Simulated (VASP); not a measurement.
A 63-atom supercell of ZnS (zinc blende) holds Zn vacancy in charge state +0. It is relaxed twice, once without spin polarisation (0 μB) and once with the total moment held at 2 μB. Method: PBE GGA, VASP's PBE PAW potentials (set 64) (plane waves; VASP 6.6.1). Numerical set-up: PREC = Normal, LREAL = Auto, ISYM = 0, EDIFF = 1E-5, 400 eV cut-off, 1×1×1 Γ-centred mesh, Gaussian smearing of 0.050 eV, potentials Zn S.

The supercell is sampled at Γ alone, which is coarse: total energies, pressure and levels can be off, energies of defects by several tenths of an eV.

Task: Which spin state lies lower, and by how much?

Result: The state with 2 μB lies lower, by 0.04 eV. That is within the error of the method. The smearing leaves defect levels partly filled in both runs, with entropy terms (TS) of 0.08 eV at 0 μB and 0.04 eV at 2 μB, so the size of the gap depends on the smearing. Both relaxations stayed close to the tetrahedral geometry. A start with a Jahn–Teller distortion, which could lower either state and change their order, was not tried, nor was an open-shell state with 0 μB.

The cell is a supercell with a defect, built from ZnS (zinc blende).
